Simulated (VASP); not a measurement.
Output of a VASP run:

### OUTCAR
```
 ion  position               nearest neighbor table
   1  0.250  0.250  0.250-   3 2.92   3 2.92   3 2.92   3 2.92   2 3.37   2 3.37   2 3.37   2 3.37
                             2 3.37   2 3.37
   2  0.750  0.750  0.750-   3 2.92   3 2.92   3 2.92   3 2.92   1 3.37   1 3.37   1 3.37   1 3.37
                             1 3.37   1 3.37
   3  0.000  0.000  0.000-   1 2.92   2 2.92   2 2.92   2 2.92   2 2.92   1 2.92   1 2.92   1 2.92
  LATTYP: Found a face centered cubic cell.
 ALAT       =     6.7445647132
 Subroutine PRICEL returns:
 Original cell was already a primitive cell.
 Subroutine GETGRP returns: Found 48 space group operations
The static configuration has the point symmetry O_h .
The dynamic configuration has the point symmetry O_h .
 Subroutine INISYM returns: Found 48 space group operations
 Subroutine IBZKPT returns following result:
 Found     20 irreducible k-points:

 Following reciprocal coordinates:
            Coordinates               Weight
  0.000000  0.000000  0.000000      1.000000
  0.142857  0.000000  0.000000      8.000000
  0.285714  0.000000  0.000000      8.000000
  0.428571  0.000000  0.000000      8.000000
  0.142857  0.142857  0.000000      6.000000
  0.285714  0.142857  0.000000     24.000000
  0.428571  0.142857  0.000000     24.000000
 -0.428571  0.142857  0.000000     24.000000
 -0.285714  0.142857  0.000000     24.000000
 -0.142857  0.142857  0.000000     12.000000
  0.285714  0.285714  0.000000      6.000000
  0.428571  0.285714  0.000000     24.000000
 -0.428571  0.285714  0.000000     24.000000
 -0.285714  0.285714  0.000000     12.000000
  0.428571  0.428571  0.000000      6.000000
 -0.428571  0.428571  0.000000     12.000000
  0.428571  0.285714  0.142857     24.000000
 -0.428571  0.285714  0.142857     48.000000
 -0.428571  0.428571  0.142857     24.000000
 -0.285714  0.428571  0.142857     24.000000
   k-points           NKPTS =     20   k-points in BZ     NKDIM =     20   number of bands    NBANDS=     13
   number of dos      NEDOS =    301   number of ions     NIONS =      3
   total plane-waves  NPLWV =  46656
   dimension x,y,z NGX =    36 NGY =   36 NGZ =   36
   dimension x,y,z NGXF=    72 NGYF=   72 NGZF=   72
   ions per type =               2   1
   PREC   = accura    normal or accurate (medium, high low for compatibility)
   ISTART =      0    job   : 0-new  1-cont  2-samecut
   ICHARG =      2    charge: 1-file 2-atom 10-const
   ISPIN  =      1    spin polarized calculation?
   LNONCOLLINEAR =      F non collinear calculations
   LSORBIT =      F    spin-orbit coupling
   INIWAV =      1    electr: 0-lowe 1-rand  2-diag
   ENCUT  =  520.0 eV  38.22 Ry    6.18 a.u.   8.87  8.87  8.87*2*pi/ulx,y,z
   NELM   =    100;   NELMIN=  2; NELMDL= -5     # of ELM steps
   EDIFF  = 0.1E-05   stopping-criterion for ELM
   LREAL  =      F    real-space projection
   NLSPLINE    = F    spline interpolate recip. space projectors
   LMAXMIX     =    4 max onsite mixed and CHGCAR
   VOSKOWN=      0    Vosko Wilk Nusair interpolation
   EDIFFG = -.2E-01   stopping-criterion for IOM
   NSW    =     60    number of steps for IOM
   NBLOCK =      1;   KBLOCK =     60    inner block; outer block
   IBRION =      2    ionic relax: 0-MD 1-quasi-New 2-CG
   NFREE  =      1    steps in history (QN), initial steepest desc. (CG)
   ISIF   =      3    stress and relaxation
   ISYM   =      2    0-nonsym 1-usesym 2-fastsym
   TEIN   =    0.0    initial temperature
   TEBEG  =    0.0;   TEEND  =   0.0 temperature during run
   SMASS  =  -3.00    Nose mass-parameter (am)
   PSTRESS=    0.0 pullay stress
   NELECT =      18.0000    total number of electrons
   EFERMI =   0.00;   METHOD = LEGACY
   ISMEAR =     1;   SIGMA  =   0.10  broadening in eV -4-tet -1-fermi 0-gaus
   IALGO  =     38    algorithm
   LDIAG  =      T    sub-space diagonalisation (order eigenvalues)
   IMIX   =      4    mixing-type and parameters
     AMIX     =   0.40;   BMIX     =  1.00
     AMIX_MAG =   1.60;   BMIX_MAG =  1.00
     AMIN     =   0.10
   GGA     = CX    functional components
...
```

File OSZICAR:
```
       N       E                     dE             d eps       ncg     rms          rms(c)
DAV:   1     0.936336256831E+02    0.93634E+02   -0.85314E+03   525   0.144E+03
DAV:   2     0.493306053690E+01   -0.88701E+02   -0.86568E+02   520   0.310E+02
DAV:   3    -0.189022805137E+01   -0.68233E+01   -0.67003E+01   668   0.850E+01
DAV:   4    -0.205897599788E+01   -0.16875E+00   -0.16870E+00   585   0.143E+01
DAV:   5    -0.206610772769E+01   -0.71317E-02   -0.71316E-02   727   0.283E+00    0.332E+00
DAV:   6    -0.182117347412E+01    0.24493E+00   -0.29719E-01   620   0.243E+00    0.186E+00
DAV:   7    -0.176300563507E+01    0.58168E-01   -0.24392E-01   595   0.336E+00    0.467E-01
DAV:   8    -0.176565062751E+01   -0.26450E-02   -0.14520E-02   625   0.165E+00    0.177E-01
DAV:   9    -0.176593821818E+01   -0.28759E-03   -0.11547E-03   640   0.462E-01    0.290E-02
DAV:  10    -0.176593839631E+01   -0.17813E-06   -0.82458E-05   614   0.608E-02    0.115E-02
DAV:  11    -0.176594755963E+01   -0.91633E-05   -0.24029E-05   575   0.467E-02    0.739E-03
DAV:  12    -0.176594751067E+01    0.48957E-07   -0.70241E-07   465   0.128E-02
   1 F= -.17659475E+01 E0= -.17658555E+01  d E =-.176595E+01
       N       E                     dE             d eps       ncg     rms          rms(c)
DAV:   1    -0.177281460311E+01   -0.68670E-02   -0.13536E-01   650   0.623E+00    0.416E-01
DAV:   2    -0.176742417446E+01    0.53904E-02   -0.10366E-02   635   0.170E+00    0.185E-01
DAV:   3    -0.176634929438E+01    0.10749E-02   -0.28033E-03   665   0.844E-01    0.363E-02
DAV:   4    -0.176626909909E+01    0.80195E-04   -0.12826E-04   569   0.112E-01    0.107E-02
DAV:   5    -0.176626021073E+01    0.88884E-05   -0.78664E-06   765   0.260E-02    0.400E-03
DAV:   6    -0.176625681885E+01    0.33919E-05   -0.27924E-06   319   0.278E-02    0.128E-03
DAV:   7    -0.176625656689E+01    0.25196E-06   -0.27774E-07   305   0.561E-03
   2 F= -.17662566E+01 E0= -.17661542E+01  d E =-.309056E-03
```

File OUTCAR:
```
------------------------ aborting loop because EDIFF is reached ----------------------------------------
  FORCE on cell =-STRESS in cart. coord.  units (eV):
  Direction    XX          YY          ZZ          XY          YZ          ZX
  --------------------------------------------------------------------------------------
  Total       -0.0151441     -0.0151441     -0.0151441      0.0000000     -0.0000000      0.0000000
  in kB       -0.3143611     -0.3143611     -0.3143611      0.0000000     -0.0000000      0.0000000
  external PRESSURE =      -0.3143611 kB  Pullay stress =       0.0000000 kB
  volume of cell :       77.18
      direct lattice vectors                 reciprocal lattice vectors
    -0.000000000  3.379340952  3.379340952    -0.147957844  0.147957844  0.147957844
     3.379340952 -0.000000000  3.379340952     0.147957844 -0.147957844  0.147957844
     3.379340952  3.379340952 -0.000000000     0.147957844  0.147957844 -0.147957844
  FREE ENERGIE OF THE ION-ELECTRON SYSTEM (eV)
  ---------------------------------------------------
  free  energy   TOTEN  =        -1.7662565669 eV

  energy  without entropy=       -1.7659494808  energy(sigma->0) =       -1.76615420

 reached required accuracy - stopping structural energy minimisation
```
(Selected blocks of OUTCAR.)

**POSCAR**
```
Mg2Sn
1
    0.0000000000     3.3722823566     3.3722823566
    3.3722823566     0.0000000000     3.3722823566
    3.3722823566     3.3722823566    -0.0000000000
Mg Sn
2 1
Direct
  0.2500000000   0.2500000000   0.2500000000
  0.7500000000   0.7500000000   0.7500000000
  0.0000000000   0.0000000000   0.0000000000
```

### Question
Write an INCAR and KPOINTS that could have produced this output.

### Answer
One answer among several that fit: the input of the run itself, vdW-DF-cx, plane waves, VASP's PBE PAW potentials (set 64).

File KPOINTS:
```
Automatic mesh
0
Gamma
7 7 7
0 0 0
```

INCAR:
```
SYSTEM = Mg2Sn
PREC = Accurate
ENCUT = 520
EDIFF = 1E-6
NELM = 100
ALGO = Normal
LREAL = .FALSE.
LASPH = .TRUE.
ISMEAR = 1
SIGMA = 0.1
GGA = CX
LUSE_VDW = .TRUE.
AGGAC = 0.0
LMAXMIX = 4
LWAVE = .FALSE.
LCHARG = .FALSE.
IBRION = 2
ISIF = 3
NSW = 60
EDIFFG = -0.02
```

POTCAR, in this order: Mg Sn_d (PBE.64 set). Program: vasp_std.

The compound is Mg2Sn in the antifluorite structure. This run relaxes it. Symmetry was kept, so distortions that lower it aren't found.
